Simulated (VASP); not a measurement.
Calculation: optB86b-vdW, VASP's PBE PAW potentials (set 64) (plane waves; VASP).

VASP input:

File POSCAR:
```
MnAs
1.0
  1.8119583247  -3.1384034181   0.0000000000
  1.8119583247   3.1384034181   0.0000000000
  0.0000000000   0.0000000000   5.4372134682
Mn As
2 2
direct
  0.0000000000   0.0000000000   0.5000000000
  0.0000000000   0.0000000000   0.0000000000
  0.3333330000   0.6666670000   0.2500000000
  0.6666670000   0.3333330000   0.7500000000
```

File KPOINTS:
```
Regular mesh
0
G
  9 9 5
```

**INCAR**
```
# general
SYSTEM    =  MnAs
PREC      =  Accurate
ENCUT     =  520   # plane-wave cut-off (eV)
LREAL     =  .FALSE.
LASPH     =  .TRUE.

# electronic loop
EDIFF     =  1E-6   # SCF stop (eV)
NELM      =  100
ALGO      =  Normal
LMAXMIX   =  4   # l cut-off of mixed one-centre charges

# smearing
ISMEAR    =  1
SIGMA     =  0.1   # width (eV)

# functional
GGA       =  MK
LUSE_VDW  =  .TRUE.
AGGAC     =  0.0
PARAM1    =  0.1234
PARAM2    =  1.0

# spin
ISPIN     =  2   # spin-polarised
MAGMOM    =  2*2.7 2*-0.1

# ions
IBRION    =  2
NSW       =  60
ISIF      =  3
EDIFFG    =  -0.02

# output
LWAVE     =  .FALSE.
LCHARG    =  .FALSE.
LORBIT    =  10
```

POTCAR, in this order: Mn_pv As (PBE.64 set). Program: vasp_std.

Output of the run:

File OUTCAR:
```
 ion  position               nearest neighbor table
   1  0.000  0.000  0.500-   3 2.50   4 2.50   4 2.50   3 2.50   4 2.50   3 2.50   2 2.72   2 2.72
  LATTYP: Found a hexagonal cell.
 ALAT       =     3.6239162497
 C/A-ratio  =     1.5003695156
 Subroutine PRICEL returns:
 Original cell was already a primitive cell.
 Subroutine GETGRP returns: Found 24 space group operations
The static configuration has the point symmetry D_3d.
 The point group associated with its full space group is D_6h.
The dynamic configuration has the point symmetry D_3d.
The overall configuration has the point symmetry D_3d.
 Subroutine INISYM returns: Found 24 space group operations
 Subroutine IBZKPT returns following result:
 Found     36 irreducible k-points:

 Following reciprocal coordinates:
            Coordinates               Weight
  0.000000  0.000000  0.000000      1.000000
  0.111111 -0.000000  0.000000      6.000000
  0.222222  0.000000  0.000000      6.000000
  0.333333  0.000000  0.000000      6.000000
  0.444444  0.000000  0.000000      6.000000
  0.111111  0.111111  0.000000      6.000000
  0.222222  0.111111  0.000000     12.000000
...
```

**OSZICAR**
```
       N       E                     dE             d eps       ncg     rms          rms(c)
DAV:   1     0.357781465521E+03    0.35778E+03   -0.19842E+04  3696   0.157E+03
DAV:   2    -0.129978281560E+01   -0.35908E+03   -0.34752E+03  3661   0.441E+02
DAV:   3    -0.212814436028E+02   -0.19982E+02   -0.19329E+02  4319   0.110E+02
DAV:   4    -0.217164835065E+02   -0.43504E+00   -0.43261E+00  3911   0.155E+01
DAV:   5    -0.217220325099E+02   -0.55490E-02   -0.55473E-02  4141   0.203E+00    0.180E+01
DAV:   6    -0.229199942491E+02   -0.11980E+01   -0.40770E+01  3777   0.656E+01    0.207E+01
DAV:   7    -0.190479796641E+02    0.38720E+01   -0.16934E+01  3687   0.458E+01    0.509E+00
DAV:   8    -0.191088024040E+02   -0.60823E-01   -0.10305E+00  3696   0.547E+00    0.275E+00
DAV:   9    -0.191001950924E+02    0.86073E-02   -0.12593E-01  3790   0.331E+00    0.122E+00
DAV:  10    -0.191059699812E+02   -0.57749E-02   -0.18709E-02  3863   0.986E-01    0.682E-01
DAV:  11    -0.191061220259E+02   -0.15204E-03   -0.33048E-03  4039   0.520E-01    0.284E-01
DAV:  12    -0.191061569152E+02   -0.34889E-04   -0.65719E-04  4194   0.242E-01    0.914E-02
DAV:  13    -0.191061380900E+02    0.18825E-04   -0.11027E-04  3837   0.787E-02    0.278E-02
DAV:  14    -0.191061386023E+02   -0.51225E-06   -0.19438E-05  3966   0.283E-02    0.184E-02
DAV:  15    -0.191061361982E+02    0.24041E-05   -0.19785E-06  2658   0.135E-02    0.550E-03
DAV:  16    -0.191061360983E+02    0.99954E-07   -0.38668E-07  1848   0.503E-03
   1 F= -.19106136E+02 E0= -.19106326E+02  d E =-.191061E+02  mag=     5.4084
```

**OUTCAR**
```
------------------------ aborting loop because EDIFF is reached ----------------------------------------
  FORCE on cell =-STRESS in cart. coord.  units (eV):
  Direction    XX          YY          ZZ          XY          YZ          ZX
  --------------------------------------------------------------------------------------
  Total        0.0419218      0.0419218      0.0298789      0.0000000      0.0000000      0.0000000
  in kB        1.0861446      1.0861443      0.7741255      0.0000000      0.0000000      0.0000000
  external PRESSURE =       0.9821381 kB  Pullay stress =       0.0000000 kB
  volume of cell :       61.84
      direct lattice vectors                 reciprocal lattice vectors
     1.811958325 -3.138403418  0.000000000     0.275944536 -0.159316676  0.000000000
     1.811958325  3.138403418  0.000000000     0.275944536  0.159316676  0.000000000
     0.000000000  0.000000000  5.437213468     0.000000000  0.000000000  0.183917738
 POSITION                                       TOTAL-FORCE (eV/Angst)
 -----------------------------------------------------------------------------------
      0.00000      0.00000      2.71861        -0.000000     -0.000000     -0.000000
      0.00000      0.00000      0.00000        -0.000000     -0.000000     -0.000000
      1.81196      1.04614      1.35930        -0.000000     -0.000000      0.000000
      1.81196     -1.04614      4.07791         0.000000      0.000000     -0.000000
 -----------------------------------------------------------------------------------
    total drift:                                0.000000      0.000000      0.000000
  FREE ENERGIE OF THE ION-ELECTRON SYSTEM (eV)
  ---------------------------------------------------
  free  energy   TOTEN  =       -19.1061360983 eV

  energy  without entropy=      -19.1067066036  energy(sigma->0) =      -19.10632627

 total charge

# of ion       s       p       d       tot
------------------------------------------
    1        0.300   6.283   5.161  11.743
    2        0.300   6.283   5.161  11.743
    3        1.218   1.553   0.067   2.838
    4        1.218   1.553   0.067   2.838
--------------------------------------------------
tot          3.036  15.671  10.455  29.162

 magnetization (x)

# of ion       s       p       d       tot
------------------------------------------
    1        0.027   0.024   2.690   2.741
    2        0.027   0.024   2.690   2.741
    3       -0.001  -0.104   0.008  -0.097
    4       -0.001  -0.104   0.008  -0.097
--------------------------------------------------
tot          0.054  -0.161   5.395   5.288

 reached required accuracy - stopping structural energy minimisation
```
(Selected blocks of OUTCAR.)

The compound is MnAs in the NiAs type structure. It was relaxed first, which changed the volume by -9 %. The start is the result of an earlier pass.
